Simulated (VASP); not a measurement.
# Sr2CaCoO6 (Fm-3m) in VASP: further runs

The runs below take Sr2CaCoO6 through single point, with r2SCAN, PBEsol.

Program: VASP 6.6.1. These are calculated values, not measurements. Logs are shortened: lines on timing, memory, paths and dates and some standing lists are left out, and cuts for length are marked.

## (1) The structure

The structure is cubic, space group Fm-3m (No. 225). Conventional cell: a = 7.984 Å, b = 7.984 Å, c = 7.984 Å, α = 90.00°, β = 90.00°, γ = 90.00°. Around Ca (site symmetry m-3m) lie 6 O at 2.00 Å. Sr (site symmetry -43m) is surrounded by 12 O at 2.82 Å. O (site symmetry 4mm) has 1 Ca at 2.00 Å and 1 Co at 2.00 Å as nearest neighbours. Co (site symmetry m-3m) has 6 O at 2.00 Å as nearest neighbours.

The cell was built by a generator and needn't be a form met in nature.

## (2) Single point, r2SCAN

The input, POSCAR:

```
Sr2CaCoO6
1.0
    0.0000000000      3.9921990000      3.9921990000
    3.9921990000      0.0000000000      3.9921990000
    3.9921990000      3.9921990000      0.0000000000
Ca Sr O Co
1 2 6 1
Direct
    0.0000000000      0.0000000000      0.0000000000
    0.2500000000      0.2500000000      0.2500000000
    0.7500000000      0.7500000000      0.7500000000
    0.7500000000      0.2500000000      0.2500000000
    0.2500000000      0.7500000000      0.2500000000
    0.2500000000      0.7500000000      0.7500000000
    0.7500000000      0.2500000000      0.7500000000
    0.2500000000      0.2500000000      0.7500000000
    0.7500000000      0.7500000000      0.2500000000
    0.5000000000      0.5000000000      0.5000000000
```

The input, INCAR.step1:

```
PREC = Accurate
ENCUT = 520
ISMEAR = 0
SIGMA = 0.0503
LREAL = F
LASPH = T
NELM = 60
NBANDS = 48
GGA = PE
ALGO = Normal
EDIFF = 1E-4
LWAVE = T
LCHARG = F
```

The input, INCAR.step2:

```
PREC = Accurate
ENCUT = 520
EDIFF = 1E-7
ISMEAR = 0
SIGMA = 0.0503
LREAL = F
LASPH = T
NELM = 60
ALGO = Normal
ISIF = 2
LWAVE = F
LCHARG = F
METAGGA = R2SCAN
LMIXTAU = T
NBANDS = 48
ISTART = 1
```

The input, KPOINTS:

```
regular mesh
0
Gamma
  4 4 4
```

Potentials or basis: VASP PAW PBE potentials, release 64 (Ca_sv, Sr_sv, O, Co).

Command:

```
> cat potpaw_PBE.64/Ca_sv/POTCAR potpaw_PBE.64/Sr_sv/POTCAR potpaw_PBE.64/O/POTCAR potpaw_PBE.64/Co/POTCAR > POTCAR
> cp INCAR.step1 INCAR
> mpirun -np 1 vasp_std > vasp.out
> cp INCAR.step2 INCAR
> mpirun -np 1 vasp_std > vasp.out
```

OUTCAR:

```text
PREC = Accurate
   ENCUT = 520
   EDIFF = 1E-7
   ISMEAR = 0
   LREAL = F
   LASPH = T
   NELM = 60
   ISIF = 2
   METAGGA = R2SCAN
   ISTART = 1

 ion  position               nearest neighbor table
   1  0.000  0.000  0.000-   4 2.00   5 2.00   6 2.00   7 2.00   8 2.00   9 2.00   2 3.46   3 3.46
                             3 3.46   3 3.46   3 3.46   2 3.46   2 3.46   2 3.46
   2  0.250  0.250  0.250-   4 2.82   5 2.82   8 2.82   6 2.82   7 2.82   8 2.82   5 2.82   6 2.82
                             9 2.82   4 2.82   7 2.82   9 2.82  10 3.46   1 3.46   1 3.46  10 3.46
   3  0.750  0.750  0.750-   6 2.82   7 2.82   9 2.82   4 2.82   5 2.82   9 2.82   4 2.82   7 2.82
                             8 2.82   5 2.82   6 2.82   8 2.82  10 3.46   1 3.46  10 3.46  10 3.46
   4  0.750  0.250  0.250-   1 2.00  10 2.00   2 2.82   3 2.82   3 2.82   2 2.82
   5  0.250  0.750  0.250-   1 2.00  10 2.00   2 2.82   3 2.82   2 2.82   3 2.82
   6  0.250  0.750  0.750-   1 2.00  10 2.00   3 2.82   2 2.82   2 2.82   3 2.82
   7  0.750  0.250  0.750-   1 2.00  10 2.00   3 2.82   2 2.82   3 2.82   2 2.82
   8  0.250  0.250  0.750-   1 2.00  10 2.00   2 2.82   2 2.82   3 2.82   3 2.82
   9  0.750  0.750  0.250-   1 2.00  10 2.00   3 2.82   3 2.82   2 2.82   2 2.82
  10  0.500  0.500  0.500-   4 2.00   5 2.00   6 2.00   7 2.00   8 2.00   9 2.00   2 3.46   3 3.46
                             2 3.46   2 3.46   2 3.46   3 3.46   3 3.46   3 3.46

  LATTYP: Found a face centered cubic cell.
 ALAT       =     7.9843980000

  Lattice vectors:

 A1 = (   0.0000000000,   3.9921990000,   3.9921990000)
 A2 = (   3.9921990000,   0.0000000000,   3.9921990000)
 A3 = (   3.9921990000,   3.9921990000,   0.0000000000)

Analysis of symmetry for initial positions (statically):
=====================================================================
 Subroutine PRICEL returns:
 Original cell was already a primitive cell.

 Routine SETGRP: Setting up the symmetry group for a
 face centered cubic supercell.

 Subroutine GETGRP returns: Found 48 space group operations
 (whereof 48 operations were pure point group operations)
 out of a pool of 48 trial point group operations.

The static configuration has the point symmetry O_h .

Analysis of symmetry for dynamics (positions and initial velocities):
=====================================================================
 Subroutine PRICEL returns:
 Original cell was already a primitive cell.

 Routine SETGRP: Setting up the symmetry group for a
 face centered cubic supercell.

 Subroutine GETGRP returns: Found 48 space group operations
 (whereof 48 operations were pure point group operations)
 out of a pool of 48 trial point group operations.

The dynamic configuration has the point symmetry O_h .

 Subroutine INISYM returns: Found 48 space group operations
 (whereof 48 operations are pure point group operations),
 and found     1 'primitive' translations

----------------------------------------------------------------------------------------

                                     Primitive cell

  volume of cell :     127.2526

  direct lattice vectors                    reciprocal lattice vectors
     0.000000000  3.992199000  3.992199000    -0.125244258  0.125244258  0.125244258
     3.992199000  0.000000000  3.992199000     0.125244258 -0.125244258  0.125244258
     3.992199000  3.992199000  0.000000000     0.125244258  0.125244258 -0.125244258

  length of vectors
     5.645821969  5.645821969  5.645821969     0.216929418  0.216929418  0.216929418

  position of ions in fractional coordinates (direct lattice)
     0.000000000  0.000000000  0.000000000
     0.250000000  0.250000000  0.250000000
     0.750000000  0.750000000  0.750000000
     0.750000000  0.250000000  0.250000000
     0.250000000  0.750000000  0.250000000
     0.250000000  0.750000000  0.750000000
     0.750000000  0.250000000  0.750000000
     0.250000000  0.250000000  0.750000000
     0.750000000  0.750000000  0.250000000
     0.500000000  0.500000000  0.500000000

  ion indices of the primitive-cell ions
   primitive index   ion index
                 1           1
                 2           2
                 3           3
                 4           4
                 5           5
                 6           6
                 7           7
                 8           8
                 9           9
                10          10

----------------------------------------------------------------------------------------

 KPOINTS: regular mesh

Automatic generation of k-mesh.
 Grid dimensions read from file:
 generate k-points for:    4    4    4

 Generating k-lattice:

  Cartesian coordinates                     Fractional coordinates (reciprocal lattice)
    -0.031311064  0.031311064  0.031311064     0.250000000  0.000000000  0.000000000
     0.031311064 -0.031311064  0.031311064     0.000000000  0.250000000  0.000000000
     0.031311064  0.031311064 -0.031311064     0.000000000  0.000000000  0.250000000

  Length of vectors
     0.054232354  0.054232354  0.054232354

  Shift w.r.t. Gamma in fractional coordinates (k-lattice)
     0.000000000  0.000000000  0.000000000

 Subroutine IBZKPT returns following result:
 ===========================================

 Found      8 irreducible k-points:

 Following reciprocal coordinates:
            Coordinates               Weight
  0.000000  0.000000  0.000000      1.000000
  0.250000  0.000000  0.000000      8.000000
  0.500000  0.000000  0.000000      4.000000
  0.250000  0.250000  0.000000      6.000000
  0.500000  0.250000  0.000000     24.000000
 -0.250000  0.250000  0.000000     12.000000
  0.500000  0.500000  0.000000      3.000000
 -0.250000  0.500000  0.250000      6.000000
   k-points           NKPTS =      8   k-points in BZ     NKDIM =      8   number of bands    NBANDS=     48
   number of dos      NEDOS =    301   number of ions     NIONS =     10
   total plane-waves  NPLWV =  74088
   dimension x,y,z NGX =    42 NGY =   42 NGZ =   42
   dimension x,y,z NGXF=    84 NGYF=   84 NGZF=   84
   ions per type =               1   2   6   1
   NGX,Y,Z   is equivalent  to a cutoff of  12.37, 12.37, 12.37 a.u.
   NGXF,Y,Z  is equivalent  to a cutoff of  24.73, 24.73, 24.73 a.u.
 SYSTEM =  unknown system
   PREC   = accura    normal or accurate (medium, high low for compatibility)
   ISTART =      1    job   : 0-new  1-cont  2-samecut
   ICHARG =      0    charge: 1-file 2-atom 10-const
   ISPIN  =      1    spin polarized calculation?
   LNONCOLLINEAR =      F non collinear calculations
   LSORBIT =      F    spin-orbit coupling
   LASPH  =      T    aspherical Exc in radial PAW
   ENCUT  =  520.0 eV  38.22 Ry    6.18 a.u.  10.50 10.50 10.50*2*pi/ulx,y,z
   NELM   =     60;   NELMIN=  2; NELMDL=  0     # of ELM steps
   EDIFF  = 0.1E-06   stopping-criterion for ELM
   LREAL  =      F    real-space projection
   EDIFFG = 0.1E-05   stopping-criterion for IOM
   NSW    =      0    number of steps for IOM
   IBRION =     -1    ionic relax: 0-MD 1-quasi-New 2-CG
   NFREE  =      0    steps in history (QN), initial steepest desc. (CG)
   ISIF   =      2    stress and relaxation
   ISYM   =      2    0-nonsym 1-usesym 2-fastsym
   POTIM  = 0.5000    time-step for ionic-motion
   TEBEG  =    0.0;   TEEND  =   0.0 temperature during run
   PSTRESS=    0.0 pullay stress
   NELECT =      75.0000    total number of electrons
   NUPDOWN=      -1.0000    fix difference up-down
   EMIN   =  10.00;   EMAX   =-10.00  energy-range for DOS
   EFERMI =   0.00;   METHOD = LEGACY
   ISMEAR =     0;   SIGMA  =   0.05  broadening in eV -4-tet -1-fermi 0-gaus
   EFERMI_NEDOS =   21; number of points for ismear=-14 and -15
   IALGO  =     38    algorithm
   IMIX   =      4    mixing-type and parameters
     AMIX     =   0.40;   BMIX     =  1.00
     AMIX_MAG =   1.60;   BMIX_MAG =  1.00
  volume/ion in A,a.u.               =      12.73        85.87
  Fermi-wavevector in a.u.,A,eV,Ry     =   1.372587  2.593812 25.633292  1.883994
  Thomas-Fermi vector in A             =   2.498180
   LORBIT       =      0    0 simple, 1 ext, 2 COOP (PROOUT), +10 PAW based schemes
   METAGGA = R2SCAN    functional components
   LHFCALC =     F    Hartree Fock is set to
   AEXX    =    0.0000 exact exchange contribution
   IVDW    =     0    specifies the selected vdW correction
   LEPSILON=     F    determine dielectric tensor
   LRPA    =     F    only Hartree local field effects (RPA)
 non-spin polarized calculation
 Gauss-broadening in eV      SIGMA  =   0.05
  energy-cutoff  :      520.00
  volume of cell :      127.25
 maximum number of plane-waves:      3479
 NGX is ok and might be reduce to    42
   NGX = 21   NGY = 21   NGZ = 21

 number of electron      75.0000045 magnetization

 Free energy of the ion-electron system (eV)
  ---------------------------------------------------
  ext. energy  EPLUGINS =         0.00000000
  ---------------------------------------------------
  free energy    TOTEN  =      -104.03003325 eV

  energy without entropy =     -103.99704501  energy(sigma->0) =     -104.01353913

 E-fermi :   2.0066     XC(G=0): -11.4462

 val. band max:        1.9942416621   @ k =   0.0000   0.0000   0.0000
 cond. band min:       2.0123334421   @ k =  -0.2500   0.5000   0.2500
 fundamental gap:      0.0180917800
 Fermi energy:         2.0065733824

 k-point     1 :       0.0000    0.0000    0.0000
  band No.  band energies     occupation
      1     -34.6671      2.00000
      2     -31.7369      2.00000
      3     -31.6967      2.00000
      4     -17.0700      2.00000
      5     -17.0700      2.00000
      6     -17.0700      2.00000
[... 40 lines left out ...]
     47       9.9011      0.00000
     48      10.1575      0.00000
[... 355 lines left out ...]
     47      11.1430      0.00000
     48      11.3215      0.00000

------------------------ aborting loop because EDIFF is reached ----------------------------------------

  FORCE on cell =-STRESS in cart. coord.  units (eV):
  Direction    XX          YY          ZZ          XY          YZ          ZX
  --------------------------------------------------------------------------------------
  -------------------------------------------------------------------------------------
  Total        2.4256400      2.4256400      2.4256400     -0.0000000      0.0000000      0.0000000
  in kB       30.5400959     30.5400959     30.5400959     -0.0000000      0.0000000      0.0000000
  external PRESSURE =      30.5400959 kB  Pullay stress =       0.0000000 kB

 VOLUME and BASIS-vectors are now :
 -----------------------------------------------------------------------------
  energy-cutoff  :      520.00
  volume of cell :      127.25
      direct lattice vectors                 reciprocal lattice vectors
     0.000000000  3.992199000  3.992199000    -0.125244258  0.125244258  0.125244258
     3.992199000  0.000000000  3.992199000     0.125244258 -0.125244258  0.125244258
     3.992199000  3.992199000  0.000000000     0.125244258  0.125244258 -0.125244258

 POSITION                                       TOTAL-FORCE (eV/Angst)
 -----------------------------------------------------------------------------------
      0.00000      0.00000      0.00000        -0.000000      0.000000      0.000000
      1.99610      1.99610      1.99610        -0.000000      0.000000      0.000000
      5.98830      5.98830      5.98830         0.000000      0.000000      0.000000
      1.99610      3.99220      3.99220         5.190498      0.000000      0.000000
      3.99220      1.99610      3.99220        -0.000000      5.190498      0.000000
      5.98830      3.99220      3.99220        -5.190498      0.000000      0.000000
      3.99220      5.98830      3.99220        -0.000000     -5.190498      0.000000
      3.99220      3.99220      1.99610        -0.000000      0.000000      5.190498
      3.99220      3.99220      5.98830        -0.000000      0.000000     -5.190498
      3.99220      3.99220      3.99220        -0.000000      0.000000      0.000000
 -----------------------------------------------------------------------------------
    total drift:                                0.000000      0.000000      0.000000

  FREE ENERGIE OF THE ION-ELECTRON SYSTEM (eV)
  ---------------------------------------------------
  free  energy   TOTEN  =      -104.0300332513 eV

  energy  without entropy=     -103.9970450084  energy(sigma->0) =     -104.01353913
```

Run time: 3.6 min. Hardware: 1 thread of Intel Xeon Platinum 8559C (Emerald Rapids), shared host; peak memory 0.31 GiB.

Results:

* Free energy: -104.0300 eV
* Pressure: 3.1 GPa
* Band gap on the k mesh: none (metal or under the smearing width)

Levels at points of the mesh, in eV from the Fermi level:
```csv
k point,band 34,band 35,band 36,band 37,band 38,band 39
"(0.00, 0.00, 0.00)",-0.01,-0.01,-0.01,0.14,0.14,0.14
"(0.50, 0.00, 0.00)",-0.52,-0.41,-0.41,-0.39,-0.23,-0.23
"(0.50, 0.50, 0.00)",-0.76,-0.24,-0.24,0.06,0.13,0.13
```

Caveat: the PAW data sets were made with another functional, which shifts forces and pressure a little; an odd number of electrons without spin polarisation forces a metal; a magnetic or distorted state may lie lower; the run has no spin polarisation; semilocal functionals often make such compounds metallic where correlation or magnetic order opens a gap, which also shifts bond lengths.

## (3) Single point, r2SCAN

POSCAR is that of step 2.

The input, INCAR.step1:

```
PREC     = Accurate       # precision mode
ENCUT    = 520            # plane-wave cutoff, eV
ISMEAR   = 0              # smearing method
SIGMA    = 0.0503         # smearing width, eV
LREAL    = False          # projectors in reciprocal space
LASPH    = True           # aspherical terms in the spheres
NELM     = 80             # most SCF steps
NBANDS   = 48             # bands
GGA      = PE             # functional
ALGO     = Normal         # electronic algorithm
EDIFF    = 1E-4           # SCF threshold, eV
LWAVE    = True           # write WAVECAR
LCHARG   = False          # write CHGCAR
```

The input, INCAR.step2:

```
PREC     = Accurate       # precision mode
ENCUT    = 520            # plane-wave cutoff, eV
EDIFF    = 1E-6           # SCF threshold, eV
ISMEAR   = 0              # smearing method
SIGMA    = 0.0503         # smearing width, eV
LREAL    = False          # projectors in reciprocal space
LASPH    = True           # aspherical terms in the spheres
NELM     = 80             # most SCF steps
ALGO     = Normal         # electronic algorithm
ISIF     = 2              # what is computed and relaxed
LWAVE    = False          # write WAVECAR
LCHARG   = False          # write CHGCAR
METAGGA  = R2SCAN         # meta-GGA
LMIXTAU  = True         
NBANDS   = 48             # bands
ISTART   = 1
```

The input, KPOINTS:

```
Automatic mesh
0
Gamma
  4 4 4
```

Potentials or basis: VASP PAW PBE potentials, release 64 (Ca_sv, Sr_sv, O, Co).

Command:

```
> cat potpaw_PBE.64/Ca_sv/POTCAR potpaw_PBE.64/Sr_sv/POTCAR potpaw_PBE.64/O/POTCAR potpaw_PBE.64/Co/POTCAR > POTCAR
> cp INCAR.step1 INCAR
> mpirun -np 1 vasp_std > vasp.out
> cp INCAR.step2 INCAR
> mpirun -np 1 vasp_std > vasp.out
```

It took 3.3 min on 1 thread of Intel Xeon Platinum 8559C (Emerald Rapids), shared host; peak memory 0.31 GiB.

It converged, with:

| Property | Result |
| --- | --- |
| Free energy | -104.0300 eV |
| Pressure | 3.1 GPa |
| Band gap on the k mesh | none (metal or under the smearing width) |

Levels at points of the mesh, in eV from the Fermi level:
```tsv
k point	band 34	band 35	band 36	band 37	band 38	band 39
(0.00, 0.00, 0.00)	-0.01	-0.01	-0.01	0.14	0.14	0.14
(0.50, 0.00, 0.00)	-0.52	-0.41	-0.41	-0.39	-0.23	-0.23
(0.50, 0.50, 0.00)	-0.76	-0.24	-0.24	0.06	0.13	0.13
```

Caveat: the PAW data sets were made with another functional, which shifts forces and pressure a little; an odd number of electrons without spin polarisation forces a metal; a magnetic or distorted state may lie lower; the run has no spin polarisation; semilocal functionals often make such compounds metallic where correlation or magnetic order opens a gap, which also shifts bond lengths. With open d or f shells a metallic result of r2SCAN can be an artefact of self-interaction; +U or a hybrid may open a gap.

## (4) Single point, PBEsol

The input, INCAR:

```
SYSTEM = Sr2CaCoO6
ALGO = Normal ; EDIFF = 1E-6
ENCUT = 520 ; GGA = PS
ISIF = 2 ; ISMEAR = 0
LASPH = .TRUE. ; LCHARG = .FALSE.
LREAL = .FALSE. ; LWAVE = .FALSE.
NBANDS = 48 ; NELM = 80
PREC = Accurate ; SIGMA = 0.0503
```

The input, KPOINTS:

```
k-points
0
G
  4 4 4
  0 0 0
```

POSCAR is that of step 3.

Command:

```
> cat potpaw_PBE.64/Ca_sv/POTCAR potpaw_PBE.64/Sr_sv/POTCAR potpaw_PBE.64/O/POTCAR potpaw_PBE.64/Co/POTCAR > POTCAR
> mpirun -np 1 vasp_std > vasp.out
```

Run time: 65 s. Hardware: 1 thread of Intel Xeon Platinum 8559C (Emerald Rapids), shared host; peak memory 0.28 GiB.

The run converged. Its results:

* Free energy: -61.7984 eV
* Pressure: 0.2 GPa
* Band gap on the k mesh: none (metal or under the smearing width)

Levels at points of the mesh, in eV from the Fermi level:
| k point | band 35 | band 36 | band 37 | band 38 | band 39 | band 40 |
| --- | --- | --- | --- | --- | --- | --- |
| (0.00, 0.00, 0.00) | -0.08 | -0.08 | 0.13 | 0.13 | 0.13 | 1.31 |
| (0.50, 0.00, 0.00) | -0.41 | -0.41 | -0.39 | -0.22 | -0.22 | 2.16 |
| (0.50, 0.50, 0.00) | -0.32 | -0.32 | 0.05 | 0.15 | 0.15 | 1.31 |

Caveat: the PAW data sets were made with another functional, which shifts forces and pressure a little; an odd number of electrons without spin polarisation forces a metal; a magnetic or distorted state may lie lower; the run has no spin polarisation; semilocal functionals often make such compounds metallic where correlation or magnetic order opens a gap, which also shifts bond lengths. Spin polarisation is off, so any magnetic state and its effect on volume and gap are missing.
